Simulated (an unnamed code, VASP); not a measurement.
# ReRh2 (Rh-Re-Rh stack, (111) layers): VASP beside the unnamed code, part 2 of 2

One calculation is typed for both programs; each brings its own data sets. How far apart do they land? The structure shown is the end of the unnamed-code relaxation below.

VASP 6.6.1 and the unnamed code.

So far: Set-up; the unnamed code: relaxation, PBE; VASP: single point, PBE.

## (3) VASP: single point, PBE (continued)

Level of this step: VASP Kohn-Sham DFT of a periodic cell, PBE, VASP PAW PBE potentials, recommended; plane waves and PAW (Rh_pv, Re) (VASP).

Numbers of over 12 decimals in the logs are rounded to 6 here.

Parts of OUTCAR (step 3):

```text
 ion  position               nearest neighbor table
   1  0.000  0.000  0.172-   3 2.64   3 2.64   3 2.64
   2  0.667  0.333  0.301-   3 2.64   3 2.64   3 2.64
   3  0.333  0.667  0.236-   1 2.64   1 2.64   1 2.64   2 2.64   2 2.64   2 2.64

----------------------------------------------------------------------------------------

  volume of cell :     210.5650

  direct lattice vectors                    reciprocal lattice vectors
     2.723437454 -0.000002859  0.000000000     0.367183247  0.211992832  0.000000000
    -1.361716251  2.358567450  0.000000000     0.000000445  0.423986435  0.000000000
     0.000000000  0.000000000 32.780894479     0.000000000  0.000000000  0.030505574

 Following reciprocal coordinates:
            Coordinates               Weight
  0.000000  0.000000  0.000000      1.000000
  0.111111  0.000000  0.000000      6.000000
  0.222222  0.000000  0.000000      6.000000
  0.333333  0.000000  0.000000      6.000000
  0.444444  0.000000  0.000000      6.000000
  0.111111  0.111111  0.000000      6.000000
  0.222222  0.111111  0.000000     12.000000
  0.333333  0.111111  0.000000     12.000000
  0.444444  0.111111  0.000000      6.000000
  0.222222  0.222222  0.000000      6.000000
  0.333333  0.222222  0.000000     12.000000
  0.333333  0.333333  0.000000      2.000000
   k-points           NKPTS =     12   k-points in BZ     NKDIM =     12   number of bands    NBANDS=     26
   number of dos      NEDOS =    301   number of ions     NIONS =      3
   total plane-waves  NPLWV = 100000
   dimension x,y,z NGX =    20 NGY =   20 NGZ =  250
   dimension x,y,z NGXF=    40 NGYF=   40 NGZF=  500
   ions per type =               2   1
   NGX,Y,Z   is equivalent  to a cutoff of  12.21, 12.21, 12.68 a.u.
   NGXF,Y,Z  is equivalent  to a cutoff of  24.42, 24.42, 25.36 a.u.
 SYSTEM =  ReRh2
[...]
2     -47.9621      2.00000
      3     -47.8264      2.00000
      4     -47.8210      2.00000
      5     -47.6038      2.00000
      6     -47.6029      2.00000
      7      -8.0854      2.00000
      8      -7.3309      2.00000
      9      -6.8857      2.00000
     10      -6.2161      2.00000
     11      -5.2910      2.00000
     12      -4.2165      2.00000
     13      -3.9148      2.00000
     14      -3.6435      2.00000
     15      -2.6870      2.00000
     16      -1.7966      2.00000
     17      -0.9674      0.00036
     18      -0.7163      0.00000
     19      -0.6632      0.00000
     20       0.0063      0.00000
     21       0.3788      0.00000
     22       1.6798      0.00000
     23       2.1575      0.00000
     24       3.9323      0.00000
     25       6.0095      0.00000
     26       6.4867      0.00000

 k-point     6 :       0.1111    0.1111    0.0000
  band No.  band energies     occupation
      1     -47.8696      2.00000
      2     -47.8627      2.00000
      3     -47.6446      2.00000
      4     -47.6434      2.00000
      5     -47.5318      2.00000
      6     -47.5315      2.00000
      7      -9.0008      2.00000
      8      -6.5645      2.00000
      9      -6.2158      2.00000
     10      -5.3948      2.00000
     11      -4.8705      2.00000
     12      -4.5581      2.00000
     13      -4.0935      2.00000
     14      -4.0081      2.00000
     15      -3.2981      2.00000
     16      -3.1972      2.00000
     17      -2.9057      2.00000
     18      -2.7992      2.00000
     19      -2.7803      2.00000
     20      -2.4121      2.00000
     21      -1.0865      0.05927
     22      -0.7483      0.00000
     23      -0.0602      0.00000
     24       0.9685      0.00000
     25       3.0046      0.00000
     26       3.8958      0.00000

 k-point     7 :       0.2222    0.1111    0.0000
  band No.  band energies     occupation
      1     -47.8470      2.00000
      2     -47.8439      2.00000
      3     -47.7888      2.00000
      4     -47.7864      2.00000
      5     -47.5819      2.00000
      6     -47.5815      2.00000
      7      -7.8394      2.00000
      8      -6.4339      2.00000
      9      -6.2519      2.00000
     10      -5.5270      2.00000
     11      -5.2841      2.00000
     12      -4.5995      2.00000
     13      -4.1736      2.00000
     14      -4.0289      2.00000
     15      -3.4750      2.00000
     16      -3.2364      2.00000
     17      -2.6922      2.00000
     18      -2.2965      2.00000
     19      -1.7576      2.00000
     20      -1.5191      1.99998
     21      -0.3823      0.00000
     22       0.1037      0.00000
     23       0.5534      0.00000
     24       2.0620      0.00000
     25       4.4237      0.00000
     26       5.2040      0.00000

 k-point     8 :       0.3333    0.1111    0.0000
  band No.  band energies     occupation
      1     -47.9135      2.00000
      2     -47.9099      2.00000
      3     -47.8288      2.00000
      4     -47.8253      2.00000
      5     -47.6263      2.00000
      6     -47.6258      2.00000
      7      -7.5897      2.00000
      8      -6.9802      2.00000
      9      -6.6179      2.00000
     10      -5.7832      2.00000
     11      -5.2470      2.00000
     12      -4.4989      2.00000
     13      -3.9412      2.00000
     14      -3.7695      2.00000
     15      -2.9523      2.00000
     16      -2.6557      2.00000
     17      -2.5654      2.00000
     18      -0.9551      0.00018
     19      -0.8755      0.00000
     20      -0.5232      0.00000
     21       0.0709      0.00000
     22       1.1724      0.00000
     23       2.4367      0.00000
     24       3.7204      0.00000
     25       6.0340      0.00000
     26       7.0746      0.00000

------------------------ aborting loop because EDIFF is reached ----------------------------------------

 vacuum level on the upper side and lower side of the slab       (xc-potential included)        -0.140        -0.144

  FORCE on cell =-STRESS in cart. coord.  units (eV):
  Direction    XX          YY          ZZ          XY          YZ          ZX
  --------------------------------------------------------------------------------------
  augment   223.06194   223.06196   220.64459     0.00001     0.00000    -0.00000
  -------------------------------------------------------------------------------------
  Total        0.0083455      0.0083455      0.1116086      0.0000000      0.0000000     -0.0000000
  in kB        0.0635003      0.0635003      0.8492233      0.0000000      0.0000000     -0.0000000
  external PRESSURE =       0.3254080 kB  Pullay stress =       0.0000000 kB

 VOLUME and BASIS-vectors are now :
 -----------------------------------------------------------------------------
  energy-cutoff  :      520.00
  volume of cell :      210.57
      direct lattice vectors                 reciprocal lattice vectors
     2.723437454 -0.000002859  0.000000000     0.367183247  0.211992832  0.000000000
    -1.361716251  2.358567450  0.000000000     0.000000445  0.423986435  0.000000000
     0.000000000  0.000000000 32.780894479     0.000000000  0.000000000  0.030505574

 POSITION                                       TOTAL-FORCE (eV/Angst)
 -----------------------------------------------------------------------------------
      0.00000      0.00000      5.62584        -0.000000     -0.000000     -0.033407
      1.36172      0.78619      9.86461         0.000000      0.000000      0.033407
      0.00000      1.57238      7.74522         0.000000      0.000000     -0.000000
 -----------------------------------------------------------------------------------
    total drift:                               -0.000000     -0.000000      0.000345

  FREE ENERGIE OF THE ION-ELECTRON SYSTEM (eV)
  ---------------------------------------------------
  free  energy   TOTEN  =       -25.9612727839 eV

  energy  without entropy=      -25.9470867629  energy(sigma->0) =      -25.95417977

 vacuum level on the upper side and lower side of the slab         3.067         3.067

[... 4 further parts left out ...]
```

The data set Re keeps the semicore shell frozen, which is cheaper and a little less accurate.

## (4) Comparison

Known differences besides the potentials themselves: the unnamed code cuts the interaction across the vacuum, VASP repeats the sheet with a dipole correction (LDIPOL); the data sets hold 49 valence electrons in the unnamed code (on its PAW soft_1 files) and 37 in VASP; the cutoff is 420 eV in the unnamed code and 520 eV in VASP. Total energies have different zeros and are not compared.

The largest component of a force difference here is 33 meV/Å. Where the cell holds vacuum, a pressure given here is an average over it and none of the material.

## (5) Outcome

- r.m.s. force difference (single point, PBE): 16 meV/Å

**Reading.** The r.m.s. force difference is 16 meV/Å (single point, PBE), beyond the 12 meV/Å picked in this series as the mark of a large difference. The data sets hold unlike numbers of valence electrons (49 in the unnamed code and 37 in VASP), so part of the differences may come from the potentials. What causes the difference of the single point, PBE pair stays open here. Such differences can come from data sets, numerical settings and the points named under the comparisons, not from the functional's error against experiment.

Run times and hardware (PBE, ReRh2, 3 atoms, k-mesh 9×9×1), on shared hosts:

| program | run | cutoff | hardware | wall time |
| --- | --- | --- | --- | --- |
| VASP | SCF | 520 eV | 1 MPI rank of an x86-64 processor (model not recorded) | not given |
| unnamed code | cell relaxation | 420 eV | 4 threads of Arm Neoverse V1 | 13 s |

[Lines on the potential files, build, host, timing and source positions are cut from VASP's logs without a mark.]

[Logs are printed without paths, hosts, clocks, repeated set-up lines and the standing remarks that a program may print on its own settings, such as how far it seeks lower states.]

[Hosts, paths, dates, database ids (printed as entryN), source tags and the programs' standing remarks are cut or masked in the printed files.]

[VASP runs that did not converge can be left out without a line of their own.]
